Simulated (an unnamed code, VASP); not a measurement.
# Ta15HWC: VASP beside the unnamed code

Wanted: the spread between two codes on one cell, functional and k mesh. The cell is taken from a series of runs on this material, whose earlier steps may have relaxed, scaled, displaced or heated it; both programs get it as it stands.

Main program and level: unnamed code; plane waves, with VASP 6.6.1 beside it; PBE.

**1. Starting point**

The cell holds 18 atoms: 1 H, 1 C, 15 Ta and 1 W. Cell: a = 6.620 Å, b = 5.733 Å, c = 24.122 Å, α = 90.0°, β = 90.0°, γ = 54.7°. It derives from Ta. As first built, before any earlier steps moved the atoms or strained the cell (in the runner's words): kind adsorbate; added CH; site longbridge; coverage_ml 0.25; cell 2x2; faces one. Vacuum lies along c.

**2. VASP: single point, PBE**

A single point takes one fixed geometry, so differences don't come from the geometry; what else differs is listed under the comparison.

Lines of VASP's logs that name or quote its potential files are left out.

The input, INCAR:

```
SYSTEM = Ta15HWC
PREC = Accurate
ENCUT = 520
EDIFF = 1E-06
NELM = 120
ISMEAR = -1
SIGMA = 0.05
LREAL = .FALSE.
ALGO = Normal
GGA = PE
NBANDS = 109
LASPH = .TRUE.
LORBIT = 11
LWAVE = .FALSE.
LCHARG = .FALSE.
ISIF = 2
LDIPOL = .TRUE.
IDIPOL = 3
DIPOL = 0.5 0.5 0.48
LVHAR = .TRUE.
GGA_COMPAT = .FALSE.
NELMDL = -8
KPAR = 4
```

The input, POSCAR:

```
Ta15HWC
1.0
    6.6200000000      0.0000000000      0.0000000000
    3.3100000000      4.6810468915      0.0000000000
    0.0000000000      0.0000000000     24.1215703372
H C Ta W
1 1 15 1
Direct
    0.2487199273      0.0000000000      0.6967382563
    0.2504623226      0.0000000000      0.6508480217
    0.9887998629      0.0000000000      0.6001602092
    0.5114360790      0.0000000000      0.6002489710
    0.4870565694      0.5261929038      0.6001563389
    0.7500440793      0.4999477729      0.5053785471
    0.2499918522      0.5000522271      0.5053785471
    0.7500376521      0.0000000000      0.5038131192
    0.2500493908      0.0000000000      0.5047588916
    0.0000000000      0.0000000000      0.4079553410
    0.5000000000      0.0000000000      0.4079553410
    0.0000000000      0.5000000000      0.4079553410
    0.5000000000      0.5000000000      0.4079553410
    0.7500000000      0.5000000000      0.3109250310
    0.2500000000      0.5000000000      0.3109250310
    0.7500000000      0.0000000000      0.3109250310
    0.2500000000      0.0000000000      0.3109250310
    0.0132494731      0.4738070962      0.6001563389
```

The input, KPOINTS:

```
Automatic mesh
0
Gamma
8 8 1
0 0 0
```

The projector-augmented-wave data sets are H, C, Ta_pv and W (PBE family, release 64).

On the command line:

```console
> mpirun -np 4 vasp_std
```

Numbers of over 12 decimals in the logs are rounded to 6 here.

The program printed:

```text
[banner, memory and clock lines left out]
running    4 mpi-ranks, on    1 nodes
 distrk:  each k-point on    1 cores,    4 groups
 distr:  one band on    1 cores,    1 groups

 POSCAR found type information on POSCAR H C TaW
 POSCAR found :  4 types and      18 ions
|                                                                             |
|               ----> ADVICE to this user running VASP <----                  |
|                                                                             |
|     You have a (more or less) 'large supercell' and for larger cells it     |
|     might be more efficient to use real-space projection operators.         |
|     Therefore, try LREAL= Auto in the INCAR file.                           |
|     Mind: For very accurate calculation, you might also keep the            |
|     reciprocal projection scheme (i.e. LREAL=.FALSE.).                      |
|                                                                             |

 LDA part: xc-table for (Slater+PW92), standard interpolation
 POSCAR, INCAR and KPOINTS ok, starting setup
 FFT: planning ... GRIDC
 FFT: planning ... GRID_SOFT
 FFT: planning ... GRID
 WAVECAR not read
 entering main loop
       N       E                     dE             d eps       ncg     rms          rms(c)
DAV:   1     0.154584844537E+04    0.15458E+04   -0.96746E+04  9188   0.143E+03
DAV:   2    -0.123630178551E+03   -0.16695E+04   -0.16296E+04  8563   0.391E+02
DAV:   3    -0.207620053584E+03   -0.83990E+02   -0.79537E+02  9763   0.740E+01
DAV:   4    -0.211612684418E+03   -0.39926E+01   -0.39029E+01  9656   0.137E+01
DAV:   5    -0.211796593268E+03   -0.18391E+00   -0.18278E+00 10280   0.255E+00
DAV:   6    -0.211803401657E+03   -0.68084E-02   -0.67807E-02  9992   0.460E-01
DAV:   7    -0.211803843760E+03   -0.44210E-03   -0.44102E-03 10248   0.956E-02
DAV:   8    -0.211803871117E+03   -0.27357E-04   -0.27308E-04  9448   0.204E-02    0.538E+01
DAV:   9    -0.235969028604E+03   -0.24165E+02   -0.17935E+02 10523   0.520E+01    0.322E+01
DAV:  10    -0.416189228210E+03   -0.18022E+03   -0.22001E+03 11350   0.716E+01    0.462E+01
DAV:  11    -0.223046050072E+03    0.19314E+03   -0.81191E+02 10655   0.534E+01    0.324E+01
DAV:  12    -0.197801581658E+03    0.25244E+02   -0.21683E+02 10328   0.281E+01    0.135E+01
DAV:  13    -0.194459117297E+03    0.33425E+01   -0.59006E+01 10304   0.147E+01    0.595E+00
DAV:  14    -0.194996618694E+03   -0.53750E+00   -0.98862E+00  9696   0.880E+00    0.488E+00
[...]
DAV:  33    -0.194203915827E+03   -0.68815E-04   -0.48421E-06  6968   0.521E-03    0.258E-03
DAV:  34    -0.194203958432E+03   -0.42606E-04   -0.25577E-06  6224   0.362E-03    0.134E-03
DAV:  35    -0.194203987869E+03   -0.29437E-04   -0.16852E-06  6104   0.293E-03    0.961E-04
DAV:  36    -0.194204001260E+03   -0.13391E-04   -0.67770E-07  5856   0.146E-03    0.110E-03
DAV:  37    -0.194204006728E+03   -0.54682E-05   -0.34319E-07  5336   0.969E-04    0.653E-04
DAV:  38    -0.194204009298E+03   -0.25697E-05   -0.18549E-07  5008   0.731E-04    0.554E-04
DAV:  39    -0.194204010560E+03   -0.12617E-05   -0.10886E-07  4800   0.590E-04    0.375E-04
DAV:  40    -0.194204011405E+03   -0.84526E-06   -0.89337E-08  4840   0.462E-04
   1 F= -.19420401E+03 E0= -.19410964E+03  d E =-.188748E+00
```

Parts of OUTCAR (step 2):

```text
ion  position               nearest neighbor table
   1  0.249  0.000  0.697-   2 1.11
   2  0.250  0.000  0.651-   1 1.11   4 2.12   3 2.12   5 2.53  18 2.53
   3  0.989  0.000  0.600-   2 2.12   8 2.81  18 2.81   5 2.81   9 2.88   5 2.93  18 2.93   4 3.16
                             7 3.27   6 3.27   4 3.46
   4  0.511  0.000  0.600-   2 2.12   8 2.81   5 2.81  18 2.81   9 2.88  18 2.93   5 2.93   3 3.16
                             7 3.27   6 3.27   3 3.46
   5  0.487  0.526  0.600-   2 2.53   4 2.81   3 2.81   6 2.82   7 2.83   3 2.93   4 2.93   9 3.20
                            18 3.32  18 3.32   8 3.39
   6  0.750  0.500  0.505-   5 2.82  18 2.83   9 2.87   8 2.87   9 2.87   8 2.87  12 2.87  13 2.87
                             3 3.27   4 3.27   7 3.31   7 3.31  10 3.32  11 3.32
   7  0.250  0.500  0.505-  18 2.82   5 2.83   9 2.87   8 2.87   9 2.87   8 2.87  13 2.87  12 2.87
                             3 3.27   4 3.27   6 3.31   6 3.31  10 3.32  11 3.32
   8  0.750  0.000  0.504-   3 2.81   4 2.81  10 2.84  11 2.84   6 2.87   7 2.87   6 2.87   7 2.87
                            12 3.29  13 3.29   9 3.31   9 3.31  18 3.39   5 3.39
   9  0.250  0.000  0.505-  11 2.86  10 2.86   7 2.87   6 2.87   6 2.87   7 2.87   3 2.88   4 2.88
                            18 3.20   5 3.20  13 3.31  12 3.31   8 3.31   8 3.31
  10  0.000  0.000  0.408-   8 2.84   9 2.86  12 2.87  12 2.87  13 2.87  13 2.87  17 2.87  16 2.87
                            11 3.31  11 3.31  14 3.31  15 3.31   6 3.32   7 3.32
  11  0.500  0.000  0.408-   8 2.84   9 2.86  13 2.87  12 2.87  13 2.87  12 2.87  17 2.87  16 2.87
                            10 3.31  10 3.31  15 3.31  14 3.31   6 3.32   7 3.32
  12  0.000  0.500  0.408-  10 2.87  10 2.87  11 2.87  11 2.87  15 2.87  14 2.87   6 2.87   7 2.87
                             8 3.29   9 3.31  13 3.31  13 3.31  16 3.31  17 3.31
  13  0.500  0.500  0.408-  11 2.87  10 2.87  11 2.87  10 2.87  15 2.87  14 2.87   7 2.87   6 2.87
                             8 3.29   9 3.31  12 3.31  12 3.31  17 3.31  16 3.31
  14  0.750  0.500  0.311-  16 2.87  16 2.87  17 2.87  17 2.87  12 2.87  13 2.87  15 3.31  15 3.31
                            11 3.31  10 3.31
  15  0.250  0.500  0.311-  17 2.87  16 2.87  17 2.87  16 2.87  12 2.87  13 2.87  14 3.31  14 3.31
                            10 3.31  11 3.31
  16  0.750  0.000  0.311-  14 2.87  14 2.87  15 2.87  15 2.87  10 2.87  11 2.87  17 3.31  17 3.31
                            13 3.31  12 3.31
  17  0.250  0.000  0.311-  15 2.87  14 2.87  15 2.87  14 2.87  10 2.87  11 2.87  16 3.31  16 3.31
                            12 3.31  13 3.31
  18  0.013  0.474  0.600-   2 2.53   4 2.81   3 2.81   7 2.82   6 2.83   3 2.93   4 2.93   9 3.20
                             5 3.32   5 3.32   8 3.39

  LATTYP: Found a base centered orthorhombic cell.
 ALAT       =     6.6200000000
 B/A-ratio  =     1.4142135624
 C/A-ratio  =     3.6437417428

 Subroutine GETGRP returns: Found  1 space group operations
 (whereof  1 operations were pure point group operations)

The static configuration has the point symmetry C_1 .

 Found     34 irreducible k-points:

   k-points           NKPTS =     34   k-points in BZ     NKDIM =     34   number of bands    NBANDS=    109

   dimension x,y,z NGX =    50 NGY =   48 NGZ =  180
   dimension x,y,z NGXF=   100 NGYF=   96 NGZF=  360

   ENCUT  =  520.0 eV  38.22 Ry    6.18 a.u.  12.31 10.66 44.85*2*pi/ulx,y,z

   NELECT =     176.0000    total number of electrons

 k-points in reciprocal lattice and weights: Automatic mesh
   0.00000000  0.00000000  0.00000000       0.016
   0.12500000 -0.00000000  0.00000000       0.031
   0.12500000  0.12500000  0.00000000       0.031
   0.25000000 -0.00000000  0.00000000       0.031
   0.25000000  0.25000000  0.00000000       0.031
   0.37500000 -0.00000000  0.00000000       0.031
   0.37500000  0.37500000  0.00000000       0.031
   0.50000000 -0.00000000  0.00000000       0.016
   0.50000000  0.50000000  0.00000000       0.016
[...]
-0.12500000  0.50000000  0.00000000       0.031
   0.00000000  0.50000000  0.00000000       0.016

 dipolmoment           0.000000      0.000000     -0.066830 electrons x Angstroem

 average (electrostatic) potential at core
       1 -38.0774       2 -54.3539       3 -42.6702       4 -42.6706       5 -42.9790
       6 -42.4624       7 -42.4627       8 -42.3904       9 -42.4808      10 -42.4537
      11 -42.4540      12 -42.4689      13 -42.4757      14 -42.8805      15 -42.8805
      16 -42.8878      17 -42.8701      18 -45.7063

 E-fermi :  -0.4504

 k-point     1 :       0.0000    0.0000    0.0000
  band No.  band energies     occupation
    ...
     79      -0.8460      1.99927
     80      -0.8218      1.99881
     81      -0.7180      1.99056
     82      -0.5681      1.82647
     83      -0.5134      1.55797
     84      -0.3930      0.48107
     85      -0.3736      0.35422
     86      -0.2600      0.04338
     87      -0.0755      0.00111
     88       0.0423      0.00010
    ...

 k-point     2 :       0.1250   -0.0000    0.0000
  band No.  band energies     occupation
    ...
     81      -0.8190      1.99874
     82      -0.7007      1.98668
     83      -0.5915      1.88770
     84      -0.5095      1.53055
     85      -0.4173      0.68035
     86      -0.3445      0.21472
     87      -0.1169      0.00253
     88      -0.0943      0.00161
     89      -0.0847      0.00133
     90       0.1419      0.00001
    ...

 k-point     3 :       0.1250    0.1250    0.0000
  band No.  band energies     occupation
    ...
     81      -0.8187      1.99873
     82      -0.7008      1.98670
     83      -0.5919      1.88843
     84      -0.5098      1.53259
     85      -0.4165      0.67285
     86      -0.3445      0.21459
     87      -0.1172      0.00254
     88      -0.0938      0.00160
     89      -0.0852      0.00134
     90       0.1418      0.00001
    ...

  Total      -10.9970751    -13.6066583     -6.0756235     -0.0019492      0.3356752     -0.0285568
  in kB      -23.5711742    -29.1645650    -13.0225152     -0.0041780      0.7194875     -0.0612087
  external PRESSURE =     -21.9194181 kB  Pullay stress =       0.0000000 kB

  energy-cutoff  :      520.00
  volume of cell :      747.49
      direct lattice vectors                 reciprocal lattice vectors
     6.620000000  0.000000000  0.000000000     0.151057402 -0.106813713  0.000000000
     3.310000000  4.681046892  0.000000000     0.000000000  0.213627426  0.000000000
     0.000000000  0.000000000 24.121570337     0.000000000  0.000000000  0.041456671

 POSITION                                       TOTAL-FORCE (eV/Angst)
 -----------------------------------------------------------------------------------
      1.64653      0.00000     16.80642         0.007358     -0.008735     -0.022034
      1.65806      0.00000     15.69948        -0.030477      0.209444     -0.064093
      6.54586      0.00000     14.47681        -0.073495     -0.074132      0.074803
      3.38571      0.00000     14.47895         0.095528     -0.075236      0.059508
      4.96601      2.46313     14.47671        -0.001560      0.032447      0.131928
      6.62012      2.34028     12.19052         0.305600     -0.072236      0.439044
      3.31012      2.34077     12.19052        -0.303424     -0.081459      0.441562
      4.96525      0.00000     12.15276         0.000083      0.181105     -0.060125
      1.65533      0.00000     12.17558        -0.000799     -0.154237      0.016470
      0.00000      0.00000      9.84052        -0.014030      0.018855     -0.526454
      3.31000      0.00000      9.84052         0.016867      0.019766     -0.525669
      1.65500      2.34052      9.84052        -0.000552     -0.037628     -0.368106
      4.96500      2.34052      9.84052        -0.000291      0.031200     -0.392647
      6.62000      2.34052      7.50000         0.007112     -0.002599      0.435935
      3.31000      2.34052      7.50000        -0.006788     -0.004244      0.435883
      4.96500      0.00000      7.50000         0.000028      0.006601      0.385519
      1.65500      0.00000      7.50000        -0.000850      0.005453      0.507753
      1.65601      2.21791     14.47671        -0.000310      0.005637     -0.969277
 -----------------------------------------------------------------------------------
    total drift:                               -0.000166     -0.000094     -0.000745

  FREE ENERGIE OF THE ION-ELECTRON SYSTEM (eV)
  ---------------------------------------------------
  free  energy   TOTEN  =      -194.2040114051 eV

  energy  without entropy=     -194.0152629177  energy(sigma->0) =     -194.10963716

 vacuum level on the upper side and lower side of the slab         3.978         4.368

 total charge
# of ion       s       p       d       tot
------------------------------------------
    1        0.608   0.046   0.000   0.654
    2        0.862   1.561   0.000   2.423
    3        0.373   6.165   2.368   8.906
    4        0.373   6.166   2.368   8.907
    5        0.366   6.121   2.326   8.813
    6        0.366   6.184   2.355   8.906
    7        0.366   6.184   2.355   8.906
    8        0.373   6.174   2.389   8.937
    9        0.367   6.186   2.353   8.906
   10        0.369   6.175   2.366   8.910
   11        0.369   6.175   2.366   8.910
   12        0.368   6.178   2.355   8.901
   13        0.369   6.178   2.352   8.899
   14        0.375   6.088   2.359   8.822
   15        0.375   6.088   2.359   8.822
   16        0.374   6.089   2.358   8.821
   17        0.374   6.087   2.362   8.824
   18        0.633   0.448   4.003   5.084
--------------------------------------------------
tot          7.660  94.295  39.395 141.350

[... 3 further parts left out ...]
```

(Continued in part 2 of 2.)

[Lines on the potential files, build, host, timing and source positions are cut from VASP's logs without a mark.]

[Logs are printed without paths, hosts, clocks, repeated set-up lines and the standing remarks that a program may print on its own settings, such as how far it seeks lower states.]

[Hosts, paths, dates, database ids (printed as entryN), source tags and the programs' standing remarks are cut or masked in the printed files.]

[VASP runs that did not converge can be left out without a line of their own.]
